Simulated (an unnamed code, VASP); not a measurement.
**Ta (generalised stacking fault on (110) of Ta): VASP beside the unnamed code**

Aim: how closely do two programs agree when they are given the same cell, functional and k mesh? The cell is taken from a series of runs on this material, whose earlier steps may have relaxed, scaled, displaced or heated it; both programs get it as it stands.

Calculated with the unnamed code; plane waves, with VASP 6.6.1 beside it; PBE.

### 1. The starting structure

The cell holds 12 atoms: 12 Ta. Cell: a = 2.875 Å, b = 2.875 Å, c = 28.221 Å, α = 91.1°, β = 86.6°, γ = 109.5°. It derives from Ta. 48 atoms of Ta, stacked on (1 1 0); one fault a cell: the periodic image above is shifted rigidly by 1.677 A along the in-plane vector of length 2.875 A (1/2<111>); atoms relaxed along the normal alone with the MACE-MP-0b2 potential. Lattice constants are starting values near those of PBE. Folded to one surface cell (a quarter of the atoms). The structure's axis is c.

### 2. VASP: single point, PBE, pair 1

A single point takes one fixed geometry, so differences don't come from the geometry; what else differs is listed under the comparison.

Lines of VASP's logs that name or quote its potential files are left out.

Contents of INCAR:

```
SYSTEM = Ta
PREC = Accurate
ENCUT = 500
EDIFF = 1E-06
NELM = 120
ISMEAR = -1
SIGMA = 0.1
LREAL = .FALSE.
ALGO = Normal
GGA = PE
NBANDS = 81
LASPH = .TRUE.
LORBIT = 11
LWAVE = .FALSE.
LCHARG = .FALSE.
ISIF = 2
GGA_COMPAT = .FALSE.
KPAR = 2
```

Contents of POSCAR:

```
Ta
1.0
    2.8752000000      0.0000000000      0.0000000000
   -0.9584000000      2.7107700000      0.0000000000
    1.6772000000      0.0000000000     28.1711300000
Ta
12
Direct
    0.8950600000      0.0000000000      0.1799000000
    0.3466200000      0.5000000000      0.2629400000
    0.7985400000      0.0000000000      0.3453400000
    0.2500700000      0.5000000000      0.4284500000
    0.7016900000      0.0000000000      0.5113900000
    0.1533100000      0.5000000000      0.5943300000
    0.6049000000      0.0000000000      0.6773100000
    0.0565200000      0.5000000000      0.7602500000
    0.5081400000      0.0000000000      0.8431900000
    0.9596700000      0.5000000000      0.9263000000
    0.4115900000      0.0000000000      0.0087000000
    0.8631500000      0.5000000000      0.0917400000
```

Contents of KPOINTS:

```
Automatic mesh
0
Gamma
10 10 1
0 0 0
```

The projector-augmented-wave data sets are Ta_pv (PBE family, release 64).

Launch:

```
> mpirun -np 2 vasp_std
```

Numbers of over 12 decimals in the logs are rounded to 6 here.

Output:

```text
[banner, memory and clock lines left out]
running    2 mpi-ranks, on    1 nodes
 distrk:  each k-point on    1 cores,    2 groups
 distr:  one band on    1 cores,    1 groups

 POSCAR found type information on POSCAR Ta
 POSCAR found :  1 types and      12 ions
 LDA part: xc-table for (Slater+PW92), standard interpolation
 POSCAR, INCAR and KPOINTS ok, starting setup
 FFT: planning ... GRIDC
 FFT: planning ... GRID_SOFT
 FFT: planning ... GRID
 WAVECAR not read
 entering main loop
       N       E                     dE             d eps       ncg     rms          rms(c)
DAV:   1     0.142414477580E+04    0.14241E+04   -0.70954E+04  8432   0.166E+03
DAV:   2    -0.664391605765E+02   -0.14906E+04   -0.14504E+04  8852   0.515E+02
DAV:   3    -0.144607394854E+03   -0.78168E+02   -0.73171E+02 10505   0.998E+01
DAV:   4    -0.147295123172E+03   -0.26877E+01   -0.26150E+01 10024   0.160E+01
DAV:   5    -0.147389094413E+03   -0.93971E-01   -0.93559E-01 10808   0.249E+00    0.457E+01
DAV:   6    -0.158235146455E+03   -0.10846E+02   -0.59790E+01 12236   0.414E+01    0.271E+01
DAV:   7    -0.401102929706E+03   -0.24287E+03   -0.24498E+03 12907   0.799E+01    0.633E+01
DAV:   8    -0.184929281755E+03    0.21617E+03   -0.42324E+02 10466   0.452E+01    0.272E+01
DAV:   9    -0.144457743549E+03    0.40472E+02   -0.19085E+02 11943   0.306E+01    0.138E+01
DAV:  10    -0.141586456255E+03    0.28713E+01   -0.77056E+01 10952   0.174E+01    0.685E+00
DAV:  11    -0.141827241823E+03   -0.24079E+00   -0.12538E+01 10592   0.996E+00    0.441E+00
DAV:  12    -0.141925218390E+03   -0.97977E-01   -0.13378E+00 10320   0.461E+00    0.431E+00
DAV:  13    -0.141953381546E+03   -0.28163E-01   -0.14865E-01 10936   0.150E+00    0.389E+00
DAV:  14    -0.141800353795E+03    0.15303E+00   -0.20167E-01 10864   0.223E+00    0.255E+00
[...]
DAV:  21    -0.141661328505E+03    0.18472E-03   -0.55824E-04 10464   0.828E-02    0.139E-01
DAV:  22    -0.141661153733E+03    0.17477E-03   -0.47534E-04 10120   0.108E-01    0.376E-02
DAV:  23    -0.141661155808E+03   -0.20749E-05   -0.24576E-04 10992   0.939E-02    0.349E-02
DAV:  24    -0.141661141797E+03    0.14011E-04   -0.66606E-05  9584   0.373E-02    0.198E-02
DAV:  25    -0.141661143191E+03   -0.13946E-05   -0.33028E-06  7248   0.707E-03    0.205E-02
DAV:  26    -0.141661135342E+03    0.78496E-05   -0.15259E-05  8784   0.203E-02    0.821E-03
DAV:  27    -0.141661134177E+03    0.11647E-05   -0.51973E-06  7632   0.950E-03    0.229E-03
DAV:  28    -0.141661134199E+03   -0.22033E-07   -0.60984E-07  5592   0.370E-03
   1 F= -.14166113E+03 E0= -.14141085E+03  d E =-.500567E+00
```

From OUTCAR (step 2):

```text
ion  position               nearest neighbor table
   1  0.895  0.000  0.180-  12 2.84   2 2.87   2 2.87  12 2.92   2 3.31   2 3.31  12 3.56
   2  0.347  0.500  0.263-   3 2.85   3 2.85   1 2.87   1 2.87   3 3.30   3 3.30   1 3.31   1 3.31

  LATTYP: Found a triclinic cell.
 ALAT       =     2.8752000000
 B/A-ratio  =     1.0000017850
 C/A-ratio  =     9.8068278559
 COS(alpha) =     0.0141624430
 COS(beta)  =     0.0424874050
 COS(gamma) =     0.3333327383

 Subroutine GETGRP returns: Found  2 space group operations
 (whereof  1 operations were pure point group operations)

The static configuration has the point symmetry C_1 .
 The point group associated with its full space group is S_2 .

 Found     52 irreducible k-points:

   k-points           NKPTS =     52   k-points in BZ     NKDIM =     52   number of bands    NBANDS=     81

   dimension x,y,z NGX =    24 NGY =   24 NGZ =  210
   dimension x,y,z NGXF=    48 NGYF=   48 NGZF=  420

   ENCUT  =  500.0 eV  36.75 Ry    6.06 a.u.   5.24  5.24 51.45*2*pi/ulx,y,z

   NELECT =     132.0000    total number of electrons

 k-points in reciprocal lattice and weights: Automatic mesh
   0.00000000  0.00000000  0.00000000       0.010
   0.10000000  0.00000000  0.00000000       0.020
   0.20000000  0.00000000  0.00000000       0.020
   0.30000000 -0.00000000  0.00000000       0.020
   0.40000000  0.00000000  0.00000000       0.020
   0.50000000 -0.00000000  0.00000000       0.010
   0.00000000  0.10000000  0.00000000       0.020
   0.10000000  0.10000000  0.00000000       0.020
   0.20000000  0.10000000  0.00000000       0.020
[...]
0.40000000  0.50000000  0.00000000       0.020
   0.50000000  0.50000000  0.00000000       0.010

 average (electrostatic) potential at core
       1 -36.7784       2 -36.6161       3 -36.5661       4 -36.5828       5 -36.5766
       6 -36.5797       7 -36.5797       8 -36.5766       9 -36.5828      10 -36.5661
      11 -36.6161      12 -36.7784

 E-fermi :   5.3978

 k-point     1 :       0.0000    0.0000    0.0000
  band No.  band energies     occupation
    ...
     56       4.9516      1.97718
     57       5.2828      1.51894
     58       5.3323      1.31616
     59       5.3676      1.14997
     60       5.4088      0.94503
     61       5.6036      0.22642
     62       5.6457      0.15471
     63       5.7919      0.03812
     64       5.8144      0.03056
     65       5.9753      0.00619
    ...

 k-point     2 :       0.1000    0.0000    0.0000
  band No.  band energies     occupation
    ...
     58       5.0806      1.91956
     59       5.1532      1.84057
     60       5.1820      1.79279
     61       5.3945      1.01649
     62       5.4425      0.78027
     63       5.6194      0.19663
     64       5.6391      0.16429
     65       5.7675      0.04841
     66       5.7736      0.04561
     67       5.8126      0.03108
    ...

 k-point     3 :       0.2000    0.0000    0.0000
  band No.  band energies     occupation
    ...
     64       5.1531      1.84062
     65       5.2503      1.62749
     66       5.3126      1.40204
     67       5.3962      1.00794
     68       5.4037      0.97042
     69       5.5348      0.40523
     70       5.5467      0.36803
     71       5.5830      0.27127
     72       6.4710      0.00004
     73       7.0822      0.00000
    ...

  Total        0.9939769      1.5278472      2.3946093     -1.0980159      0.0481139      0.2522905
  in kB        7.2530701     11.1487325     17.4735138     -8.0122445      0.3510882      1.8409690
  external PRESSURE =      11.9584388 kB  Pullay stress =       0.0000000 kB

  energy-cutoff  :      500.00
  volume of cell :      219.57
      direct lattice vectors                 reciprocal lattice vectors
     2.875200000  0.000000000  0.000000000     0.347801892  0.122966291 -0.020706778
    -0.958400000  2.710770000  0.000000000     0.000000000  0.368898874  0.000000000
     1.677200000  0.000000000 28.171130000     0.000000000  0.000000000  0.035497334

 POSITION                                       TOTAL-FORCE (eV/Angst)
 -----------------------------------------------------------------------------------
      2.87520      0.00000      5.06799         0.151562      0.129933     -0.001505
      0.95840      1.35539      7.40732        -0.026377     -0.059315     -0.005333
      2.87517      0.00000      9.72862        -0.002615      0.015274     -0.005520
      0.95840      1.35539     12.06992         0.006908     -0.005139      0.002782
      2.87520      0.00000     14.40643        -0.006339     -0.000830      0.001092
      0.95841      1.35539     16.74295         0.006742      0.006085      0.004691
      2.87519      0.00000     19.08059        -0.006742     -0.006085     -0.004691
      0.95840      1.35539     21.41710         0.006339      0.000830     -0.001092
      2.87520      0.00000     23.75362        -0.006908      0.005139     -0.002782
      3.83363      1.35539     26.09492         0.002615     -0.015274      0.005520
      1.19800      0.00000      0.24509         0.026377      0.059315      0.005333
      2.15640      1.35539      2.58442        -0.151562     -0.129933      0.001505
 -----------------------------------------------------------------------------------
    total drift:                               -0.000003     -0.000000      0.000006

  FREE ENERGIE OF THE ION-ELECTRON SYSTEM (eV)
  ---------------------------------------------------
  free  energy   TOTEN  =      -141.6611341990 eV

  energy  without entropy=     -141.1605670725  energy(sigma->0) =     -141.41085064

 total charge
# of ion       s       p       d       tot
------------------------------------------
    1        0.375   6.156   2.365   8.896
    2        0.370   6.169   2.377   8.916
    3        0.369   6.171   2.375   8.915
    4        0.369   6.171   2.368   8.908
    5        0.369   6.171   2.370   8.910
    6        0.369   6.171   2.370   8.910
    7        0.369   6.171   2.370   8.910
    8        0.369   6.171   2.370   8.910
    9        0.369   6.171   2.368   8.908
   10        0.369   6.171   2.375   8.915
   11        0.370   6.169   2.377   8.916
   12        0.375   6.156   2.365   8.896
--------------------------------------------------
tot          4.445  74.019  28.449 106.913

[... 3 further parts left out ...]
```

The run ends at a pressure of 1.20 GPa, with forces up to 0.20 eV/Å.

### 3. The unnamed code: single point, PBE, pair 1

The unnamed code runs on its default PAW (the set named soft_2) files.

The same cell, functional, mesh and smearing now go to the unnamed code, which takes its cutoff from its data sets.

Contents of input.yaml:

```yaml
crystal:
  lattice:
    - [2.8752, 0.0, 0.0]
    - [-0.9584, 2.71077, 0.0]
    - [1.6772, 0.0, 28.17113]
  atoms:
    - { symbol: Ta, position: [0.89506, 0.0, 0.1799] }
    - { symbol: Ta, position: [0.34662, 0.5, 0.26294] }
    - { symbol: Ta, position: [0.79854, 0.0, 0.34534] }
    - { symbol: Ta, position: [0.25007, 0.5, 0.42845] }
    - { symbol: Ta, position: [0.70169, 0.0, 0.51139] }
    - { symbol: Ta, position: [0.15331, 0.5, 0.59433] }
    - { symbol: Ta, position: [0.6049, 0.0, 0.67731] }
    - { symbol: Ta, position: [0.05652, 0.5, 0.76025] }
    - { symbol: Ta, position: [0.50814, 0.0, 0.84319] }
    - { symbol: Ta, position: [0.95967, 0.5, 0.9263] }
    - { symbol: Ta, position: [0.41159, 0.0, 0.0087] }
    - { symbol: Ta, position: [0.86315, 0.5, 0.09174] }
kpoints:
  mp_grid: { grid: [10, 10, 1] }
hamiltonian:
  xc: pbe
scf:
  occupations: { method: fermi_dirac, width: 0.1 }
output:
  forces: true
  stress: true
  populations: true
  dos:
    method: { smearing: { sigma: 0.08 } }
    de: 0.1
    projected: { site_lists: { Ta: [Ta] } }
  eigenvalues: true
  write_density: true
  write_potential: true
  volumetric_format: npy
```

Launch:

```
> dft run input.yaml --threads 6 --pin off --max-ram 102400MiB --backend cuda --events-out ev --progress --plain --runs-dir out
```

Output:

```text
Engine: dft, x86_64-unknown-linux-gnu
Pseudopotentials: kind: paw
Pseudopotential: Ta, paw, valence charge 13, recommended cutoff 420 eV (normal), Ta.paw
Functional definition: PBE
  parameter kappa = 0.804
  parameter beta = 0.066725
  exchange = pbe_x(kappa = kappa, mu = beta*pi^2/3)
  correlation = pbe_c(beta = beta)
device memory: the entry about to start is reckoned to put 11.1 GiB on a device that reports 78.6 GiB free
GPU FFT provider: cuFFT
GPU libraries: cuBLAS 13.8.2, cuFFT 12.4.0, cuSOLVER 12.3.4
Crystal: 12 atoms, lattice volume = 219.566 Å³
Basis set: ecut = 420 eV, 4309 PW (Γ), exchange–correlation on 40×40×384 points (8 copies of the dense FFT grid, shifted against one another)
Bands: 94, of which v1, the nominal top of the filled ones, is band 78 counted from 1 (77 counted from 0)
Symmetry: 2 space group operations
Space group: P-1 (ITA 2), of the structure as read, at distance tolerance 6.0e-5 Å
k-points: 52 of 100
Non-local potential: Ta, projectors of the file, l = 0: 3, l = 1: 2, l = 2: 2, l = 3: 1
PAW form: soft (Blöchl's): semilocal exchange-correlation on the pseudo side does not see the compensation charge
PAW one-centre angular grid: Ta, 590 points (default); XC on 64 Gauss nodes
Initial density: superposition of atomic densities (neutral atoms: chi_scale 0, normalization atom), corrected by the library's trained network
Initial wavefunctions: pseudopotential atomic-orbital guess
GPU buffer pool allocated for 76800 grid points (all kernels)
GPU transforms: local potential and band sums: pruned to the plane-wave sphere, on 20×20×192
Functional: x = pbe(κ = 0.804, μ = 0.219515), c = pbe(β = 0.066725)
SCF iter   1: F=—  HF=-119186.957296 eV  |F-HF|=—  |Δ(HF+E_count)|=         —  Δρ=5.77e-3  dr2=6.90e0  ethr=1.77e-3  ⟨swp⟩=5.8  Hψ=19623  notcnv=0
preconditioner: auto → Kerker (q_TF=auto, 2.577 Å⁻¹)  [metal: Δε(μ)=0.006 eV  Ē_g=4.174 eV  σ=0.100 eV  W_gap=0.01  n_scr=64 (ndim 8)  ℏωp=19.4 eV  f_vac=0.000  D(μ)=14.83/eV (n_scr^D=164)]
SCF iter   2: F=—  HF=-119186.926764 eV  |F-HF|=—  |Δ(HF+E_count)|=   3.05e-2  Δρ=2.88e-3  dr2=1.58e0  ethr=1.77e-3  ⟨swp⟩=1.0  Hψ=5670  notcnv=0
SCF iter   3: F=—  HF=-119186.917865 eV  |F-HF|=—  |Δ(HF+E_count)|=   8.90e-3  Δρ=5.93e-4  dr2=1.93e-3  ethr=1.02e-3  ⟨swp⟩=1.0  Hψ=4888  notcnv=0
SCF iter   4: F=—  HF=-119186.916860 eV  |F-HF|=—  |Δ(HF+E_count)|=   1.00e-3  Δρ=9.94e-5  dr2=1.27e-4  ethr=1.24e-6  ⟨swp⟩=2.0  Hψ=5816  notcnv=0
SCF iter   5: F=—  HF=-119186.916858 eV  |F-HF|=—  |Δ(HF+E_count)|=   1.83e-6  Δρ=3.06e-5  dr2=2.67e-6  ethr=8.16e-8  ⟨swp⟩=1.5  Hψ=5049  notcnv=0
SCF iter   6: F=—  HF=-119186.917675 eV  |F-HF|=—  |Δ(HF+E_count)|=   8.16e-4  Δρ=6.53e-6  dr2=1.17e-7  ethr=6.41e-11  ⟨swp⟩=16.1  Hψ=46804  notcnv=0
SCF iter   7: F=-119186.917675 eV  HF=-119186.917675 eV  |F-HF|=1.96e-9  |Δ(HF+E_count)|=   2.57e-8  Δρ=1.15e-6  dr2=3.85e-9  ethr=6.41e-11  ⟨swp⟩=11.0  Hψ=49798  notcnv=0
SCF 1 converged in 7 iterations: F = -119186.917675 eV  dr2 = 3.85e-9
  greatest PAW one-centre occupation: 0.999 electrons in one spin orbital (limit 2), on the Ta atom at site 10 (counted from 0), in its partial waves of l = 0
SCF converged after 7 iterations
Free energy (F): -119186.917675 eV
Harris-Foulkes:  -119186.917675 eV  (|F-HF|=1.96e-9)
Internal energy: -119186.417553 eV  (E = F + TS)
E sigma→0 (E₀):  -119186.667614 eV
Entropy (-TS):   -0.500121 eV (-41.677 meV/atom)
Fermi energy:    18.348449 eV
--- Per-component energies (eV) ---
  E_band       = -1293.492749
  E_kinetic    = 4388.481368
  E_local      = -6723.221823  (includes V_loc(G=0)·N_el)
  E_nonlocal   = 176.945706
  E_hartree    = 2333.305853
  E_xc         = -2620.371347
  E_vxc        = -2447.038714  (∫ρ·V_xc dr)
  E_paw        = -100759.259027  (= ΣΔE_a)
  E_vpaw       = -1355.271281  (= ΣTr[D̂ρ^β])
  E_aug_tail   = 0.001618  (compensation charges beyond the density's cutoff)
  E_ewald      = -15982.299901
  E_smearing   = -0.500121  (= −TS)
  E_closure    = -0.000000  (closes the sum)
  Σ components = -119186.917675   (vs F -119186.917675, Δ=0.00e0)
--- Forces (eV/Å), atoms counted from 1 ---
  atom   1  Ta     0.15275320     0.12957545    -0.00017549
  atom   2  Ta    -0.02660039    -0.05961681    -0.00471525
  atom   3  Ta    -0.00264064     0.01521951    -0.00554276
  atom   4  Ta     0.00687205    -0.00515685     0.00267517
  atom   5  Ta    -0.00644988    -0.00085064     0.00120405
  atom   6  Ta     0.00672472     0.00608269     0.00478032
  atom   7  Ta    -0.00672472    -0.00608269    -0.00478032
  atom   8  Ta     0.00644988     0.00085064    -0.00120405
  atom   9  Ta    -0.00687205     0.00515685    -0.00267517
  atom  10  Ta     0.00264064    -0.01521951     0.00554276
  atom  11  Ta     0.02660039     0.05961681     0.00471525
  atom  12  Ta    -0.15275320    -0.12957545     0.00017549
  max |Σ_I F_I| component: 5.96e-19 eV/Å
--- Stress (GPa, compression-positive) ---
        0.635092      -0.803401       0.185440
       -0.803401       1.025560       0.033526
        0.185440       0.033526       1.659909
  P = ⅓ Tr σ = 1.1069 GPa (11.069 kbar)
--- Band table (eV; the first three rows and the last of 52) ---
  k-point 0: bands = [... 74 lower, 18.7426, 18.7649, 18.9258, 19.0075, 19.0218, 19.0599, 19.0764, 19.0956, ... 12 higher]
  k-point 1: bands = [... 74 lower, 18.4716, 18.5803, 18.7036, 18.7560, 18.8011, 18.8449, 18.9045, 18.9226, ... 12 higher]
  k-point 2: bands = [... 74 lower, 18.0490, 18.0977, 18.1749, 18.2204, 18.2942, 18.3805, 18.3849, 18.5117, ... 12 higher]
  k-point 51: bands = [... 74 lower, 18.5856, 18.7954, 19.3414, 19.4295, 19.7590, 19.9401, 20.2032, 20.2584, ... 12 higher]
--- Löwdin populations: 12 sites ---
  site symbol       q [e]
     0     Ta     12.9164
     1     Ta     12.9008
     2     Ta     12.9103
     3     Ta     12.9067
     4     Ta     12.9080
     5     Ta     12.9077
     6     Ta     12.9077
     7     Ta     12.9080
     8     Ta     12.9067
     9     Ta     12.9103
    10     Ta     12.9008
    11     Ta     12.9164
  spilling = 0.007052 (of n_electrons = 156.000000)
```

It took 6 s on 1 × NVIDIA H100 80GB HBM3 with 6 threads of AMD EPYC 7R13 (Zen 3), shared host; peak memory 1 GiB.

### 4. Side by side

Known differences besides the potentials themselves: the data sets hold 156 valence electrons in the unnamed code (on its default PAW (the set named soft_2) files) and 132 in VASP; the cutoff is 420 eV in the unnamed code and 500 eV in VASP. Total energies have different zeros and are not compared.

The two programs side by side:

| quantity | unnamed code | VASP | difference |
| --- | --- | --- | --- |
| pressure (GPa) | 1.11 | 1.20 | -0.09 |

Forces on 7 of the 12 atoms, those with the largest forces and the largest differences (eV/Å; atoms numbered as in POSCAR):

| atom | unnamed code x, y, z | VASP x, y, z |
| --- | --- | --- |
| Ta1 | 0.153, 0.130, 0.000 | 0.152, 0.130, -0.002 |
| Ta2 | -0.027, -0.060, -0.005 | -0.026, -0.059, -0.005 |
| Ta3 | -0.003, 0.015, -0.006 | -0.003, 0.015, -0.006 |
| Ta7 | -0.007, -0.006, -0.005 | -0.007, -0.006, -0.005 |
| Ta10 | 0.003, -0.015, 0.006 | 0.003, -0.015, 0.006 |
| Ta11 | 0.027, 0.060, 0.005 | 0.026, 0.059, 0.005 |
| Ta12 | -0.153, -0.130, 0.000 | -0.152, -0.130, 0.002 |

The forces differ by 0.5 meV/Å r.m.s., which is 0.9 % of the r.m.s. force of 0.050 eV/Å (both taken over all components).

(Continued in part 2 of 2.)

[Lines on the potential files, build, host, timing and source positions are cut from VASP's logs without a mark.]

[Logs are printed without paths, hosts, clocks, repeated set-up lines and the standing remarks that a program may print on its own settings, such as how far it seeks lower states.]

[Hosts, paths, dates, database ids (printed as entryN), source tags and the programs' standing remarks are cut or masked in the printed files.]

[VASP runs that did not converge can be left out without a line of their own.]
